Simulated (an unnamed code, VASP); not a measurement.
# AlP: VASP beside the unnamed code

One calculation is typed for both programs; each brings its own data sets. How far apart do they land? The cell is generated by rule, not measured, and may not be a known phase. The cell is taken from a series of runs on this material, whose earlier steps may have relaxed, scaled, displaced or heated it; both programs get it as it stands.

Main program and level: unnamed code; plane waves, with VASP 6.6.1 beside it; PBE.

The structure was built from a prototype and need not be the compound's stable phase.

## 1. The starting structure

It takes space group Pm-3m (No. 221, cubic). Conventional cell: a = 3.121 Å, b = 3.121 Å, c = 3.121 Å, α = 90.00°, β = 90.00°, γ = 90.00°. Nearest to Al lie 8 P at 2.70 Å. Nearest to P lie 8 Al at 2.70 Å. Farther neighbours are not listed.

As a file:

```xyz
2
Lattice="3.1210 0.0000 0.0000 0.0000 3.1210 0.0000 0.0000 0.0000 3.1210" Properties=species:S:1:pos:R:3 pbc="T T T"
Al    0.0000    0.0000    0.0000
P     1.5605    1.5605    1.5605
```

## 2. VASP: zone-centre phonons, PBE

Second derivatives magnify differences that forces hide, and they need a tight electronic threshold.

Lines of VASP's logs that name or quote its potential files are left out.

The input, INCAR:

```
SYSTEM = AlP
PREC = Accurate
ENCUT = 500
EDIFF = 1E-08
NELM = 120
ISMEAR = 1
SIGMA = 0.15
LREAL = .FALSE.
ALGO = Normal
GGA = PE
NBANDS = 10
LORBIT = 11
LWAVE = .FALSE.
LCHARG = .FALSE.
ISIF = 2
IBRION = 8
LASPH = .TRUE.
GGA_COMPAT = .FALSE.
KPAR = 2
```

The input, POSCAR:

```
AlP
1.0
    3.1209647278      0.0000000000      0.0000000000
    0.0000000000      3.1209647278      0.0000000000
    0.0000000000      0.0000000000      3.1209647278
Al P
1 1
Direct
    0.0000000000      0.0000000000      0.0000000000
    0.5000000000      0.5000000000      0.5000000000
```

The input, KPOINTS:

```
Automatic mesh
0
Gamma
12 12 12
0 0 0
```

Potentials, in the order of the species: Al and P (PBE family, release 64).

Command:

```sh
> mpirun -np 2 vasp_std
```

Numbers of over 12 decimals in the logs are rounded to 6 here.

Log:

```text
[banner, memory and clock lines left out]
running    2 mpi-ranks, on    1 nodes
 distrk:  each k-point on    1 cores,    2 groups
 distr:  one band on    1 cores,    1 groups

 POSCAR found type information on POSCAR AlP
 POSCAR found :  2 types and       2 ions
 LDA part: xc-table for (Slater+PW92), standard interpolation
 POSCAR, INCAR and KPOINTS ok, starting setup
 FFT: planning ... GRIDC
 FFT: planning ... GRID_SOFT
 FFT: planning ... GRID
 WAVECAR not read
 entering main loop
       N       E                     dE             d eps       ncg     rms          rms(c)
DAV:   1     0.874615176448E+01    0.87462E+01   -0.31544E+03  1704   0.609E+02
DAV:   2    -0.840110143846E+01   -0.17147E+02   -0.16369E+02  2194   0.850E+01
DAV:   3    -0.897614487870E+01   -0.57504E+00   -0.57167E+00  2084   0.150E+01
DAV:   4    -0.897896504339E+01   -0.28202E-02   -0.28194E-02  2188   0.124E+00
DAV:   5    -0.897898312798E+01   -0.18085E-04   -0.18084E-04  2086   0.884E-02    0.408E+00
DAV:   6    -0.889577691703E+01    0.83206E-01   -0.14343E-01  1974   0.154E+00    0.242E+00
DAV:   7    -0.888089075657E+01    0.14886E-01   -0.31049E-02  2142   0.817E-01    0.794E-01
DAV:   8    -0.887881930648E+01    0.20715E-02   -0.25199E-03  1886   0.288E-01    0.834E-02
DAV:   9    -0.887882169418E+01   -0.23877E-05   -0.66128E-05  2108   0.574E-02    0.383E-02
DAV:  10    -0.887882137547E+01    0.31871E-06   -0.54813E-06  1986   0.139E-02    0.162E-02
DAV:  11    -0.887882049629E+01    0.87918E-06   -0.97745E-08  2214   0.224E-03    0.357E-03
DAV:  12    -0.887882032324E+01    0.17305E-06   -0.20343E-08  1808   0.839E-04    0.144E-03
DAV:  13    -0.887882038184E+01   -0.58592E-07   -0.25689E-09  1078   0.294E-04    0.582E-05
DAV:  14    -0.887882038240E+01   -0.56116E-09   -0.12684E-10  1028   0.857E-05
   1 F= -.88788204E+01 E0= -.88784816E+01  d E =-.101635E-02
 Linear response reoptimize wavefunctions to high precision
DAV:   1    -0.887882038321E+01   -0.80962E-09   -0.10213E-11  1086   0.239E-05
DAV:   2    -0.887882038323E+01   -0.21998E-10   -0.12009E-12  1008   0.986E-06
 Linear response DOF=           2
 Linear response progress:
  Degree of freedom:   1/  2
       N       E                     dE             d eps       ncg     rms          rms(c)
RMM:   1    -0.537164769419E-02   -0.53716E-02    0.10450E-02  8086   0.531E-01
RMM:   2    -0.550594333248E-02   -0.13430E-03   -0.14024E-04  6175   0.866E-02    0.584E-02
RMM:   3    -0.547609023454E-02    0.29853E-04   -0.48973E-05  6275   0.332E-02    0.311E-02
RMM:   4    -0.550348529647E-02   -0.27395E-04   -0.19694E-05  6314   0.217E-02    0.101E-02
RMM:   5    -0.550575806638E-02   -0.22728E-05   -0.61477E-07  6313   0.649E-03    0.772E-04
RMM:   6    -0.550651590269E-02   -0.75784E-06   -0.12423E-08  6549   0.665E-04    0.510E-04
RMM:   7    -0.550608777244E-02    0.42813E-06   -0.11435E-09  6572   0.197E-04    0.465E-05
RMM:   8    -0.550614339657E-02   -0.55624E-07    0.25813E-10  6811   0.532E-05    0.409E-05
RMM:   9    -0.550618186754E-02   -0.38471E-07    0.11802E-08  6857   0.262E-05    0.376E-06
RMM:  10    -0.550618323391E-02   -0.13664E-08    0.52194E-09  6719   0.171E-05    0.886E-07
 first order change of Fermi-energy   0.34373E-03
 force on displaced ion       1 direction 1 :  -1.217   0.000   0.000
 Linear response progress:
  Degree of freedom:   2/  2
       N       E                     dE             d eps       ncg     rms          rms(c)
RMM:   1    -0.424103733208E-01   -0.42410E-01    0.50664E-02  8208   0.131E+00
RMM:   2    -0.429254601702E-01   -0.51509E-03   -0.66665E-04  6141   0.176E-01    0.701E-02
RMM:   3    -0.431275462642E-01   -0.20209E-03   -0.79429E-05  6218   0.424E-02    0.356E-02
RMM:   4    -0.433447216971E-01   -0.21718E-03   -0.40487E-05  6246   0.297E-02    0.937E-03
RMM:   5    -0.433315432608E-01    0.13178E-04   -0.18198E-06  6438   0.849E-03    0.232E-03
RMM:   6    -0.433369001844E-01   -0.53569E-05   -0.24503E-08  6503   0.948E-04    0.124E-03
RMM:   7    -0.433401278963E-01   -0.32277E-05   -0.88426E-09  6573   0.644E-04    0.504E-05
RMM:   8    -0.433401696040E-01   -0.41708E-07   -0.48974E-10  6864   0.864E-05    0.497E-05
RMM:   9    -0.433400835101E-01    0.86094E-07   -0.64658E-09  6945   0.538E-05    0.210E-06
RMM:  10    -0.433400902993E-01   -0.67892E-08   -0.28505E-08  6824   0.441E-05    0.674E-07
 first order change of Fermi-energy  -0.53712E-03
 force on displaced ion       2 direction 1 :  -1.221  -0.000  -0.000
 Linear response finished
```

OUTCAR, selected parts (step 2):

```text
ion  position               nearest neighbor table
   1  0.000  0.000  0.000-   2 2.70   2 2.70   2 2.70   2 2.70   2 2.70   2 2.70   2 2.70   2 2.70

  LATTYP: Found a simple cubic cell.
 ALAT       =     3.1209647278

 Subroutine GETGRP returns: Found 48 space group operations
 (whereof 48 operations were pure point group operations)

The static configuration has the point symmetry O_h .

 Found     84 irreducible k-points:

   k-points           NKPTS =     84   k-points in BZ     NKDIM =     84   number of bands    NBANDS=     10

   dimension x,y,z NGX =    24 NGY =   24 NGZ =   24
   dimension x,y,z NGXF=    48 NGYF=   48 NGZF=   48

   ENCUT  =  500.0 eV  36.75 Ry    6.06 a.u.   5.69  5.69  5.69*2*pi/ulx,y,z

   NELECT =       8.0000    total number of electrons

 k-points in reciprocal lattice and weights: Automatic mesh
   0.00000000  0.00000000  0.00000000       0.001
   0.08333333  0.00000000  0.00000000       0.003
   0.16666667  0.00000000  0.00000000       0.003
   0.25000000  0.00000000  0.00000000       0.003
   0.33333333  0.00000000  0.00000000       0.003
   0.41666667  0.00000000  0.00000000       0.003
   0.50000000  0.00000000  0.00000000       0.002
   0.08333333  0.08333333  0.00000000       0.007
   0.16666667  0.08333333  0.00000000       0.014
[...]
0.50000000  0.50000000  0.41666667       0.003
   0.50000000  0.50000000  0.50000000       0.001

 average (electrostatic) potential at core
       1 -72.0241       2 -80.0335

  Total       -0.0191334     -0.0191334     -0.0191334      0.0000000      0.0000000     -0.0000000
  in kB       -1.0084055     -1.0084055     -1.0084055      0.0000000      0.0000000     -0.0000000
  external PRESSURE =      -1.0084055 kB  Pullay stress =       0.0000000 kB

  energy-cutoff  :      500.00
  volume of cell :       30.40
      direct lattice vectors                 reciprocal lattice vectors
     3.120964728  0.000000000  0.000000000     0.320413746  0.000000000  0.000000000
     0.000000000  3.120964728  0.000000000     0.000000000  0.320413746  0.000000000
     0.000000000  0.000000000  3.120964728     0.000000000  0.000000000  0.320413746

 POSITION                                       TOTAL-FORCE (eV/Angst)
 -----------------------------------------------------------------------------------
      0.00000      0.00000      0.00000         0.000000      0.000000      0.000000
      1.56048      1.56048      1.56048         0.000000      0.000000      0.000000
 -----------------------------------------------------------------------------------
    total drift:                               -0.000000     -0.000000     -0.000000

 Eigenvectors and eigenvalues of the dynamical matrix
 ----------------------------------------------------

   1 f  =    4.545110 THz    28.557769 2PiTHz  151.608556 cm-1    18.797057 meV
             X         Y         Z           dx          dy          dz
      0.000000  0.000000  0.000000     0.730584    0.000000    0.000000
      1.560482  1.560482  1.560482    -0.682823    0.000000    0.000000

   2 f  =    4.545110 THz    28.557769 2PiTHz  151.608556 cm-1    18.797057 meV
             X         Y         Z           dx          dy          dz
      0.000000  0.000000  0.000000    -0.000000    0.730584   -0.000000
      1.560482  1.560482  1.560482    -0.000000   -0.682823    0.000000

   3 f  =    4.545110 THz    28.557769 2PiTHz  151.608556 cm-1    18.797057 meV
             X         Y         Z           dx          dy          dz
      0.000000  0.000000  0.000000     0.000000    0.000000    0.730584
      1.560482  1.560482  1.560482     0.000000    0.000000   -0.682823

   4 f/i=    0.003171 THz     0.019927 2PiTHz    0.105790 cm-1     0.013116 meV
             X         Y         Z           dx          dy          dz
      0.000000  0.000000  0.000000     0.436062   -0.514480   -0.106803
      1.560482  1.560482  1.560482     0.466563   -0.550467   -0.114274

   5 f/i=    0.003171 THz     0.019927 2PiTHz    0.105790 cm-1     0.013116 meV
             X         Y         Z           dx          dy          dz
      0.000000  0.000000  0.000000     0.293099    0.122968    0.604334
      1.560482  1.560482  1.560482     0.313600    0.131569    0.646605

   6 f/i=    0.003171 THz     0.019927 2PiTHz    0.105790 cm-1     0.013116 meV
             X         Y         Z           dx          dy          dz
      0.000000  0.000000  0.000000    -0.436108   -0.431782    0.299368
      1.560482  1.560482  1.560482    -0.466612   -0.461984    0.320307

 ELASTIC MODULI CONTR FROM IONIC RELAXATION (kBar)
 Direction    XX          YY          ZZ          XY          YZ          ZX
 --------------------------------------------------------------------------------
 XX           0.0000      0.0000      0.0000      0.0000      0.0000      0.0000
 YY           0.0000      0.0000      0.0000      0.0000      0.0000      0.0000
 ZZ           0.0000      0.0000      0.0000      0.0000      0.0000      0.0000
 XY           0.0000      0.0000      0.0000      0.0000      0.0000      0.0000
 YZ           0.0000      0.0000      0.0000      0.0000      0.0000      0.0000
 ZX           0.0000      0.0000      0.0000      0.0000      0.0000      0.0000
 --------------------------------------------------------------------------------
```

[end of part 1 of 2]

[Lines on the potential files, build, host, timing and source positions are cut from VASP's logs without a mark.]

[Logs are printed without paths, hosts, clocks, repeated set-up lines and the standing remarks that a program may print on its own settings, such as how far it seeks lower states.]

[Hosts, paths, dates, database ids (printed as entryN), source tags and the programs' standing remarks are cut or masked in the printed files.]

[VASP runs that did not converge can be left out without a line of their own.]
